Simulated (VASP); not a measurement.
An input for the unnamed code (written as the equivalent of a VASP run, and not itself run):

Unnamed-code input:
```yaml
crystal:
  lattice:
    - [1.7785140, -3.0726310, 0.0000000]
    - [1.7785140, 3.0726310, 0.0000000]
    - [0.0000000, 0.0000000, 5.0087980]
  atoms:
    - { symbol: Co, position: [0.0000000, 0.0000000, 0.5000000] }
    - { symbol: Co, position: [0.0000000, 0.0000000, 0.0000000] }
    - { symbol: As, position: [0.3338300, 0.6661700, 0.2500000] }
    - { symbol: As, position: [0.6661700, 0.3338300, 0.7500000] }
kpoints:
  mp_grid: { grid: [8, 8, 5] }
hamiltonian:
  xc: lda
  pseudopotentials: { kind: paw }
magnetization: { noncollinear: true, spin_orbit: true }
scf:
  occupations: { method: gaussian, width: 0.2 }
  max_iter: 100
output: { forces: true, stress: true, eigenvalues: true }
```

### Question
Translate this input to VASP (INCAR, KPOINTS, POSCAR, choice of POTCAR).

### Answer
One answer among several that fit: 
POSCAR:
```
CoAs
1
    1.7785140000    -3.0726310000     0.0000000000
    1.7785140000     3.0726310000     0.0000000000
    0.0000000000     0.0000000000     5.0087980000
Co As
2 2
Direct
  0.0000000000   0.0000000000   0.5000000000
  0.0000000000   0.0000000000   0.0000000000
  0.3338300000   0.6661700000   0.2500000000
  0.6661700000   0.3338300000   0.7500000000
```

INCAR:
```
! general
SYSTEM         =  CoAs
PREC           =  Accurate
ENCUT          =  300
LREAL          =  F
LASPH          =  T

! electronic loop
EDIFF          =  1E-6
NELM           =  100
ALGO           =  Normal
LMAXMIX        =  4

! smearing
ISMEAR         =  0
SIGMA          =  0.2

! functional
GGA_COMPAT     =  F

! spin
MAGMOM         =  0.0 0.0 0.0 0.0 0.0 0.0 0.0 0.0 0.0 0.0 0.0 0.0
LSORBIT        =  T
LNONCOLLINEAR  =  T

! ions
ISIF           =  2

! output
LWAVE          =  F
LCHARG         =  F
LORBIT         =  11
```

KPOINTS:
```
Regular mesh
0
G
 8 8 5
```

POTCAR, in this order: Co As (LDA.64 set). Program: vasp_ncl.

Limits of the translation: each code has its own PAW files, so the cut-off isn't converted (ENCUT is set for VASP's; basis.ecutwfc is left out, and the unnamed code then takes the one that its files recommend); the unnamed code stops its SCF on the density residual and VASP on the energy change (EDIFF); the unnamed code's lda is the Perdew-Wang form, while the LDA potentials of VASP carry Perdew-Zunger's.

The structure comes from a computed database's CoAs entry (Cmcm); how it stands against other phases isn't given here. The cell was not relaxed at this level. The run is one of a series of settings (GGA_COMPAT = .FALSE., LNONCOLLINEAR = .TRUE., LSORBIT = .TRUE., MAGMOM = 0.0 0.0 0.0 0.0 0.0 0.0 0.0 0.0 0.0 0.0 0.0 0.0, program vasp_ncl against the base run), some of them coarse on purpose.
